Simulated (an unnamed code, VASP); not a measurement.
**SnCl2: VASP beside the unnamed code**

```
CELL_PARAMETERS angstrom
4.22937 0.00000 0.00000
-2.11468 3.66274 0.00000
0.00000 0.00000 32.00000
ATOMIC_POSITIONS crystal
Sn 0.00000 0.00000 0.50000
Cl 0.33333 0.66667 0.54745
Cl 0.66667 0.33333 0.45255
```

The cell was built by a generator and needn't be a form met in nature.

Alike in both runs: functional PBE; dispersion D3(BJ); k mesh 9 × 9 × 1; occupations gaussian, width 0.02 eV; no spin polarisation.

The unnamed code relaxed the structure, and its values are those at the end. VASP's run is a single point on that final structure, the one shown.

|  | VASP | unnamed code |
| --- | --- | --- |
| version | VASP 6.6.1 | unnamed code |
| potentials or method | VASP PAW PBE potentials, release 64 (Sn_d, Cl) | scalar-relativistic, plane waves, PAW |
| plane-wave cutoff (eV) | 520 | 420 |
| valence electrons in the cell | 28 | 28 |

|  | VASP | unnamed code | unnamed code less VASP |
| --- | --- | --- | --- |
| gap on the k mesh at the Fermi level (eV) | 2.42 | 2.42 | -0.002 |
| least direct gap on the mesh (eV) | 3.14 | 3.14 | 0.000 |

The functional is the same, so the differences come from potentials, cutoffs and numerics. The unnamed code warned: «xc_potential_rough_in_thin_density».

Caveats: spin-orbit coupling is left out, which moves the levels of the heavy elements.

How long it took:

|  | VASP | unnamed code |
| --- | --- | --- |
| wall time | not given | 22 s |
| run on | 1 core | 1 thread |
| processor | Intel Xeon 6975P-C (Granite Rapids) | not recorded |
| launch command | `mpirun -np 1 vasp_std > vasp.out` | `dft run input.yaml --threads 1 --pin off --max-ram 3072MiB --backend cpu --events-out ev --progress --plain --runs-dir out` |

Each run was timed once on a shared host, so it is rough. The unnamed code's time covers its whole relaxation, of 2 steps. The unnamed code was a development build. These times show the scale of the cost.
